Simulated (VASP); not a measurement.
A convergence study with VASP on MnSi (space group no. 198 when undisturbed): a few settings are varied, all else stays as given below, so the limit is that of these other settings. One atom is moved off its site, so that forces are finite.

```
CELL_PARAMETERS angstrom
      4.54632     0.00000     0.00000
      0.00000     4.54632     0.00000
      0.00000     0.00000     4.54632
ATOMIC_POSITIONS crystal
  Mn 0.86300 0.63700 0.36300
  Mn 0.36300 0.86300 0.63700
  Mn 0.14335 0.14335 0.14335
  Mn 0.63700 0.36300 0.86300
  Si 0.15500 0.34500 0.65500
  Si 0.65500 0.15500 0.34500
  Si 0.84500 0.84500 0.84500
  Si 0.34500 0.65500 0.15500
```
Starting moments (μB, in the order of the record's atoms Mn Mn Mn Mn Si Si Si Si): 1.0 1.0 1.0 1.0 0.0 0.0 0.0 0.0.

All values below come from PBE GGA, VASP's PBE PAW potentials (set 64) (plane waves; VASP 6.6.1). The last row used: 300 eV cut-off, 7×7×7 Γ-centred mesh, Gaussian smearing of 0.10 eV, potentials Mn_pv Si.

The moments were started parallel, and other spin orders were not tried in this run.

```csv
setting,E (eV/atom),pressure (GPa),largest force (eV/Å),moment (μB),irreducible k-points
EDIFF = 1E-01,-7.6696,-6.29,0.806,4.020,60
EDIFF = 1E-02,-7.6705,-1.35,0.811,4.078,60
EDIFF = 1E-03,-7.6705,-3.18,0.811,3.939,60
EDIFF = 1E-04,-7.6705,-4.91,0.804,3.982,60
EDIFF = 1E-05,-7.6705,-4.94,0.805,3.982,60
EDIFF = 1E-06,-7.6705,-4.76,0.803,3.983,60
EDIFF = 1E-07,-7.6705,-4.78,0.804,3.982,60
EDIFF = 1E-08,-7.6705,-4.79,0.804,3.983,60
EDIFF = 1E-10,-7.6705,-4.79,0.804,3.983,60
```

With loose thresholds the pressure is far from settled and scatters to both sides of its converged value, while the energy hardly changes from 1E-02 on.

Left out are rungs that failed or repeat a setting and relaxations that didn't move; long series are thinned to 24 rows.

The structure is a typed MnSi crystal (space group no. 198). The cell was not relaxed at this level, it is distorted from the ideal structure.
